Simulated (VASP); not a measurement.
# Si37PO30 (an interface model) in VASP: single point with PBE

Aim: the single point of Si37PO30 (an interface model) with PBE.

All numbers are computed with VASP 6.6.1; they aren't measurements. Logs are shortened: lines on timing, memory, paths and dates and some standing lists are left out, and cuts for length are marked.

## Step 1: The structure

The cell holds a interface, 68 atoms: a = 7.680 Å, b = 7.680 Å, c = 19.869 Å, α = 101.81°, β = 89.90°, γ = 90.00°.

The cell was built by a generator and needn't be a form met in nature.

## Step 2: Single point, PBE

The input, INCAR:

```
SYSTEM = Si37PO30
PREC     = Accurate       ! precision mode
ENCUT    = 400            ! plane-wave cutoff, eV
EDIFF    = 1E-6           ! SCF threshold, eV
ISMEAR   = 0              ! smearing method
SIGMA    = 0.02           ! smearing width, eV
LREAL    = .False.        ! projectors in reciprocal space
LASPH    = .True.         ! aspherical terms in the spheres
NELM     = 100            ! most SCF steps
ALGO     = Normal         ! electronic algorithm
ISIF     = 2              ! what is computed and relaxed
LWAVE    = .False.        ! write WAVECAR
LCHARG   = .False.        ! write CHGCAR
GGA      = PE             ! functional
NELECT   = 332
```

The input, KPOINTS:

```
Automatic mesh
0
Gamma
  2 2 1
  0 0 0
```

The input, POSCAR:

```
Si37PO30
1.0
    7.6799969400      0.0000352300      0.0068515500
    0.0000352300      7.6795939000     -0.0789777700
    0.0173134200     -3.8655216700     19.4891854700
P Si O
1 37 30
Direct
    0.0125601000      0.8399046100      0.5864904600
    0.3279103400      0.2377303700      0.0250998800
    0.1709329600      0.7659116300      0.0197232600
    0.7291293000      0.2427706800      0.0057920900
    0.7856863000      0.7178535700      0.0081065800
    0.2509378100      0.5132896600      0.9386390900
    0.2465874400      0.0236059800      0.9273508900
    0.7487396100      0.4489364500      0.9321915400
    0.7650480600      0.9534853100      0.9405056400
    0.4984759300      0.4477038600      0.8653605300
    0.5071008600      0.9281282700      0.8694787800
    0.0017974500      0.4352757100      0.8652516800
    0.9954331200      0.9628122600      0.8583371900
    0.5029286600      0.6523039100      0.7915390500
    0.4924134600      0.1528522900      0.8010983400
    0.0050920500      0.6621046600      0.7992778300
    0.9892001300      0.1624827800      0.7852228900
    0.7604855800      0.6277524900      0.7251655300
    0.7288522800      0.1167650800      0.7226381300
    0.2454119600      0.6086149200      0.7247152700
    0.2545963700      0.1212912900      0.7240824600
    0.7465224200      0.8297287800      0.6480352900
    0.7462061500      0.3389420000      0.6591803800
    0.2479007600      0.8311261300      0.6604795200
    0.2520428100      0.3252213800      0.6474985800
    0.9850316200      0.2504935000      0.5864928300
    0.4824693800      0.7509492700      0.5856434300
    0.5138718300      0.3425979000      0.5840237600
    0.0188501800      0.2915567000      0.1225097000
    0.4868627000      0.7996969600      0.1216325200
    0.2476097000      0.5956491500      0.2108289500
    0.7481342100      0.0934448800      0.2077964900
    0.4991337900      0.3903045700      0.2971805800
    0.9979728400      0.8937148400      0.2975111900
    0.7485980600      0.6881079700      0.3853394100
    0.2482435300      0.1892618800      0.3854156600
    0.9993615200      0.4858237500      0.4733142700
    0.4979832900      0.9866406900      0.4729106700
    0.2759761700      0.4331614000      0.0109652900
    0.1282349700      0.9232121200      0.9795560200
    0.0843556000      0.4819673500      0.1692678500
    0.9085816600      0.1639267400      0.1646199200
    0.5880144000      0.9754037200      0.1654290200
    0.4103321900      0.6630906200      0.1680304300
    0.3426235500      0.4646694600      0.2548980900
    0.1541342100      0.7752197800      0.2543496700
    0.8448575400      0.9651497500      0.2526513100
    0.6510236800      0.2706393900      0.2515511100
    0.5965621600      0.5670839100      0.3411227100
    0.4046592900      0.2589216400      0.3416247800
    0.0925126200      0.0722371700      0.3417713100
    0.9021812800      0.7627191300      0.3417125900
    0.8412058900      0.5500745800      0.4283865600
    0.6543419100      0.8714785900      0.4279141600
    0.3385347800      0.0497878000      0.4283642400
    0.1577529800      0.3748262100      0.4280076600
    0.2035168300      0.2035857500      0.0891076300
    0.8830767900      0.3204993900      0.0622113200
    0.6317370500      0.7082239900      0.0653264900
    0.3147122200      0.8438503600      0.0793489100
    0.5365273900      0.2407143200      0.0457807200
    0.9760977400      0.7283683500      0.0498773600
    0.0631764200      0.6732325100      0.5221250300
    0.9357747800      0.3495961000      0.5221137900
    0.9998354000      0.0302031300      0.5580078900
    0.5657627600      0.1748044100      0.5201849300
    0.4320439400      0.8547804400      0.5229086700
    0.4955657800      0.5314481400      0.5549410500
```

Potentials or basis: VASP PAW PBE potentials, release 64 (P, Si, O).

Started as:

```console
cat potpaw_PBE.64/P/POTCAR potpaw_PBE.64/Si/POTCAR potpaw_PBE.64/O/POTCAR > POTCAR
mpirun -np 1 vasp_std > vasp.out
```

OUTCAR:

```text
SYSTEM = Si37PO30
   PREC = Accurate
   ENCUT = 400
   EDIFF = 1E-6
   ISMEAR = 0
   LREAL = .False.
   LASPH = .True.
   NELM = 100
   ISIF = 2
   GGA = PE
   NELECT = 332

 ion  position               nearest neighbor table
   1  0.013  0.840  0.586-  63 1.66  65 1.67  24 2.34  22 2.39
   2  0.328  0.238  0.025-  39 1.63  57 1.65  61 1.65   7 2.36  29 3.03   6 3.04   4 3.11
   3  0.171  0.766  0.020-  40 1.61  60 1.64  62 1.66   6 2.34   5 2.99   7 3.02  30 3.14
   4  0.729  0.243  0.006-  58 1.66  61 1.68   9 2.35   8 2.37   2 3.11
   5  0.786  0.718  0.008-  59 1.65  62 1.68   8 2.31   9 2.47   3 2.99
   6  0.251  0.513  0.939-  39 1.69   3 2.34  10 2.38  12 2.41   2 3.04
   7  0.247  0.024  0.927-  40 1.68  11 2.35   2 2.36  13 2.36   3 3.02
   8  0.749  0.449  0.932-   5 2.31  10 2.34  12 2.34   4 2.37
   9  0.765  0.953  0.941-   4 2.35  13 2.42  11 2.42   5 2.47
  10  0.498  0.448  0.865-   8 2.34  14 2.36  15 2.36   6 2.38
  11  0.507  0.928  0.869-   7 2.35  14 2.35  15 2.41   9 2.42
  12  0.002  0.435  0.865-   8 2.34  17 2.36  16 2.38   6 2.41
  13  0.995  0.963  0.858-  17 2.32   7 2.36  16 2.37   9 2.42
[... 11 lines left out ...]
  25  0.252  0.325  0.647-  28 2.39  20 2.39  26 2.39  21 2.40
  26  0.985  0.250  0.586-  64 1.66  65 1.67  23 2.35  25 2.39
  27  0.482  0.751  0.586-  67 1.66  68 1.67  24 2.33  22 2.39  28 3.14
  28  0.514  0.343  0.584-  66 1.66  68 1.67  23 2.33  25 2.39  27 3.14  38 3.15
  29  0.019  0.292  0.123-  58 1.64  41 1.64  42 1.65  57 1.65   2 3.03
  30  0.487  0.800  0.122-  59 1.63  60 1.64  44 1.64  43 1.64   3 3.14
  31  0.248  0.596  0.211-  45 1.64  46 1.64  41 1.65  44 1.65
  32  0.748  0.093  0.208-  48 1.64  47 1.64  42 1.65  43 1.65
  33  0.499  0.390  0.297-  45 1.64  49 1.64  48 1.64  50 1.64
  34  0.998  0.894  0.298-  46 1.64  47 1.64  52 1.64  51 1.64
  35  0.749  0.688  0.385-  49 1.63  52 1.63  54 1.65  53 1.65
  36  0.248  0.189  0.385-  50 1.63  51 1.64  55 1.65  56 1.65
  37  0.999  0.486  0.473-  63 1.64  64 1.64  56 1.64  53 1.64
  38  0.498  0.987  0.473-  67 1.64  66 1.64  54 1.64  55 1.64  28 3.15
  39  0.276  0.433  0.011-   2 1.63   6 1.69
  40  0.128  0.923  0.980-   3 1.61   7 1.68
  41  0.084  0.482  0.169-  29 1.64  31 1.65
  42  0.909  0.164  0.165-  29 1.65  32 1.65
  43  0.588  0.975  0.165-  30 1.64  32 1.65
  44  0.410  0.663  0.168-  30 1.64  31 1.65
[... 22 lines left out ...]
  67  0.432  0.855  0.523-  38 1.64  27 1.66
  68  0.496  0.531  0.555-  28 1.67  27 1.67

  LATTYP: Found a triclinic cell.
 ALAT       =    10.8611601543
 B/A-ratio  =     0.7071067812
 C/A-ratio  =     2.5016667510
 COS(alpha) =     0.0012764544
 COS(beta)  =     0.4946948501
 COS(gamma) =     0.7071067811

  Lattice vectors:

 A1 = (  -7.6800321700,  -7.6796291300,   0.0721262200)
 A2 = (  -7.6799969400,  -0.0000352300,  -0.0068515500)
 A3 = (  -0.0174191100, -19.1732600300, -19.2522521600)

Analysis of symmetry for initial positions (statically):
=====================================================================
 Subroutine PRICEL returns:
 Original cell was already a primitive cell.

 Routine SETGRP: Setting up the symmetry group for a
 triclinic supercell.

 Subroutine GETGRP returns: Found  1 space group operations
 (whereof  1 operations were pure point group operations)
 out of a pool of  2 trial point group operations.

The static configuration has the point symmetry C_1 .

Analysis of symmetry for dynamics (positions and initial velocities):
=====================================================================
 Subroutine PRICEL returns:
 Original cell was already a primitive cell.

 Routine SETGRP: Setting up the symmetry group for a
 triclinic supercell.

 Subroutine GETGRP returns: Found  1 space group operations
 (whereof  1 operations were pure point group operations)
 out of a pool of  2 trial point group operations.

The dynamic configuration has the point symmetry C_1 .

 Subroutine INISYM returns: Found  1 space group operations
 (whereof  1 operations are pure point group operations),
 and found     1 'primitive' translations

[... 181 lines left out ...]
 Following reciprocal coordinates:
            Coordinates               Weight
  0.000000  0.000000  0.000000      1.000000
  0.500000  0.000000 -0.000000      1.000000
 -0.000000  0.500000  0.000000      1.000000
  0.500000  0.500000  0.000000      1.000000
   k-points           NKPTS =      4   k-points in BZ     NKDIM =      4   number of bands    NBANDS=    201
   number of dos      NEDOS =    301   number of ions     NIONS =     68
   total plane-waves  NPLWV = 350000
   dimension x,y,z NGX =    50 NGY =   50 NGZ =  140
   dimension x,y,z NGXF=   100 NGYF=  100 NGZF=  280
   ions per type =               1  37  30
   NGX,Y,Z   is equivalent  to a cutoff of  10.82, 10.82, 11.71 a.u.
   NGXF,Y,Z  is equivalent  to a cutoff of  21.65, 21.65, 23.43 a.u.
 SYSTEM =  Si37PO30
   PREC   = accura    normal or accurate (medium, high low for compatibility)
   ISTART =      0    job   : 0-new  1-cont  2-samecut
   ICHARG =      2    charge: 1-file 2-atom 10-const
   ISPIN  =      1    spin polarized calculation?
   LNONCOLLINEAR =      F non collinear calculations
   LSORBIT =      F    spin-orbit coupling
   LASPH  =      T    aspherical Exc in radial PAW
   ENCUT  =  400.0 eV  29.40 Ry    5.42 a.u.  12.52 12.52 32.40*2*pi/ulx,y,z
   NELM   =    100;   NELMIN=  2; NELMDL= -5     # of ELM steps
   EDIFF  = 0.1E-05   stopping-criterion for ELM
   LREAL  =      F    real-space projection
   EDIFFG = 0.1E-04   stopping-criterion for IOM
   NSW    =      0    number of steps for IOM
   IBRION =     -1    ionic relax: 0-MD 1-quasi-New 2-CG
   NFREE  =      0    steps in history (QN), initial steepest desc. (CG)
   ISIF   =      2    stress and relaxation
   ISYM   =      2    0-nonsym 1-usesym 2-fastsym
   POTIM  = 0.5000    time-step for ionic-motion
   TEBEG  =    0.0;   TEEND  =   0.0 temperature during run
   PSTRESS=    0.0 pullay stress
   NELECT =     332.0000    total number of electrons
   NUPDOWN=      -1.0000    fix difference up-down
   EMIN   =  10.00;   EMAX   =-10.00  energy-range for DOS
   EFERMI =   0.00;   METHOD = LEGACY
   ISMEAR =     0;   SIGMA  =   0.02  broadening in eV -4-tet -1-fermi 0-gaus
   EFERMI_NEDOS =   21; number of points for ismear=-14 and -15
   IALGO  =     38    algorithm
   IMIX   =      4    mixing-type and parameters
     AMIX     =   0.40;   BMIX     =  1.00
     AMIX_MAG =   1.60;   BMIX_MAG =  1.00
  volume/ion in A,a.u.               =      16.87       113.84
  Fermi-wavevector in a.u.,A,eV,Ry     =   1.082893  2.046371 15.954972  1.172657
  Thomas-Fermi vector in A             =   2.218946
   LORBIT       =      0    0 simple, 1 ext, 2 COOP (PROOUT), +10 PAW based schemes
   GGA     = PE    functional components
   LHFCALC =     F    Hartree Fock is set to
   AEXX    =    0.0000 exact exchange contribution
   IVDW    =     0    specifies the selected vdW correction
   LEPSILON=     F    determine dielectric tensor
   LRPA    =     F    only Hartree local field effects (RPA)
 non-spin polarized calculation
 Gauss-broadening in eV      SIGMA  =   0.02
  energy-cutoff  :      400.00
  volume of cell :     1147.11
 maximum number of plane-waves:     20859
   NGX = 25   NGY = 25   NGZ = 65

 number of electron     331.9999982 magnetization

 Free energy of the ion-electron system (eV)
  ---------------------------------------------------
  ext. energy  EPLUGINS =         0.00000000
  ---------------------------------------------------
  free energy    TOTEN  =      -473.38823905 eV

  energy without entropy =     -473.38823905  energy(sigma->0) =     -473.38823905

 E-fermi :   3.6275     XC(G=0):  -8.6558

 val. band max:        3.4803404489   @ k =   0.5000   0.0000  -0.0000
 cond. band min:       4.1422463527   @ k =   0.0000   0.0000   0.0000
 fundamental gap:      0.6619059037
 Fermi energy:         3.6274948786

 k-point     1 :       0.0000    0.0000    0.0000
  band No.  band energies     occupation
      1     -18.7104      2.00000
      2     -17.9001      2.00000
      3     -17.6548      2.00000
      4     -17.4181      2.00000
      5     -17.3188      2.00000
      6     -17.1327      2.00000
[... 713 lines left out ...]
    177       6.4317      0.00000
    178       6.4964      0.00000
 [bands above 178 left out]

------------------------ aborting loop because EDIFF is reached ----------------------------------------

  FORCE on cell =-STRESS in cart. coord.  units (eV):
  Direction    XX          YY          ZZ          XY          YZ          ZX
  --------------------------------------------------------------------------------------
  -------------------------------------------------------------------------------------
  Total      -47.0488552    -37.4511106    -30.4193960      0.8723055      0.3227230      0.2919579
  in kB      -65.7133734    -52.3081551    -42.4869239      1.2183535      0.4507489      0.4077791
  external PRESSURE =     -53.5028175 kB  Pullay stress =       0.0000000 kB

 VOLUME and BASIS-vectors are now :
 -----------------------------------------------------------------------------
  energy-cutoff  :      400.00
  volume of cell :     1147.11
      direct lattice vectors                 reciprocal lattice vectors
     7.679996940  0.000035230  0.006851550     0.130208489 -0.000001791 -0.000116027
     0.000035230  7.679593900 -0.078977770    -0.000023687  0.130481371  0.025879941
     0.017313420 -3.865521670 19.489185470    -0.000045872  0.000528762  0.051415424

 POSITION                                       TOTAL-FORCE (eV/Angst)
 -----------------------------------------------------------------------------------
      0.10665      4.18304     11.36397         0.185592      0.245679     -0.965663
      2.51879      1.72866      0.47265        -0.032831     -0.118383      0.500907
      1.31313      5.80566      0.32507         0.098172      0.050394      0.514442
      5.59982      1.84202      0.09871         0.045733      0.006949      0.419644
      6.03423      5.48152      0.10668        -0.105310     -0.019959      0.400505
      1.94347      0.31354     18.25449        -0.051806     -0.051209      0.170622
[... 60 lines left out ...]
      3.32718      4.54307     10.12652        -0.086305     -0.298079      0.494476
      3.81557      1.93619     10.77677        -0.023944      0.283926      0.195467
 -----------------------------------------------------------------------------------
    total drift:                               -0.003018      0.002816     -0.002165

  FREE ENERGIE OF THE ION-ELECTRON SYSTEM (eV)
  ---------------------------------------------------
  free  energy   TOTEN  =      -473.3882390524 eV

  energy  without entropy=     -473.3882390524  energy(sigma->0) =     -473.38823905
```

Run time: 33 min. Hardware: 1 thread of Intel Xeon Platinum 8559C (Emerald Rapids), shared host; peak memory 0.93 GiB.

What came out:

* Free energy: -473.3882 eV
* Largest force: 2.790 eV/Å
* Band gap on the k mesh: 0.66 eV, indirect (least direct gap 0.70 eV)

Forces in eV/Å, atoms in the order of the input:
```
P    0.186  0.246 -0.966
Si  -0.033 -0.118  0.501
Si   0.098  0.050  0.514
Si   0.046  0.007  0.420
Si  -0.105 -0.020  0.401
Si  -0.052 -0.051  0.171
Si  -0.125 -0.024  0.056
Si   0.052 -0.006 -0.057
Si   0.028 -0.012 -0.032
Si   0.029 -0.056 -0.047
Si   0.035 -0.008  0.028
Si  -0.015 -0.024 -0.047
Si   0.002 -0.018  0.053
Si  -0.019  0.292 -0.059
Si   0.011 -0.233 -0.033
Si  -0.013  0.076  0.056
Si   0.000 -0.049  0.053
Si   0.309 -0.199  0.010
Si   0.211  0.218  0.011
Si  -0.289 -0.260 -0.008
Si  -0.222  0.215 -0.027
Si  -0.056  0.057  0.124
Si  -0.054 -0.058 -0.108
Si   0.045  0.192 -0.028
Si   0.062 -0.044 -0.095
Si  -0.078  1.080  0.409
Si   0.021 -0.093 -0.966
Si   0.047 -0.221 -0.210
Si  -0.029 -0.018  0.524
Si   0.015  0.014  0.543
Si   0.008  0.006  0.129
Si  -0.003  0.011  0.129
Si   0.001 -0.017 -0.278
Si   0.002  0.019 -0.301
Si  -0.153  0.135 -0.715
Si   0.139 -0.145 -0.660
Si  -0.523 -1.037 -1.587
Si   0.039  0.174 -0.743
O   -0.029  0.212 -0.354
O    0.039  0.138 -0.271
O   -0.029 -0.076 -0.157
O    0.057  0.076 -0.168
O   -0.054 -0.083 -0.171
O    0.038  0.070 -0.161
O    0.026 -0.008  0.040
O   -0.034  0.012  0.044
O    0.037 -0.017  0.044
O   -0.028  0.010  0.038
O    0.146  0.088  0.246
O   -0.134 -0.075  0.230
O    0.099  0.120  0.248
O   -0.097 -0.120  0.258
O    0.399 -0.145  0.592
O   -0.100  0.070  0.349
O    0.084 -0.117  0.322
O   -0.298  0.406  0.550
O    0.170 -0.009 -0.342
O   -0.245  0.000 -0.442
O    0.232 -0.015 -0.418
O   -0.190 -0.034 -0.359
O    0.065 -0.009 -0.240
O   -0.032 -0.036 -0.240
O    0.068  2.023  1.920
O    0.076 -0.039  0.299
O    0.201 -2.633 -0.023
O    0.029  0.121  0.312
O   -0.086 -0.298  0.494
O   -0.024  0.284  0.195
```

Caveat: the cell is charged against a uniform background, so pressure and absolute levels hang on convention; the cutoff is under 1.25 times the usual one of these potentials, so pressure, stress and relaxed cells hold a basis-set (Pulay) error.
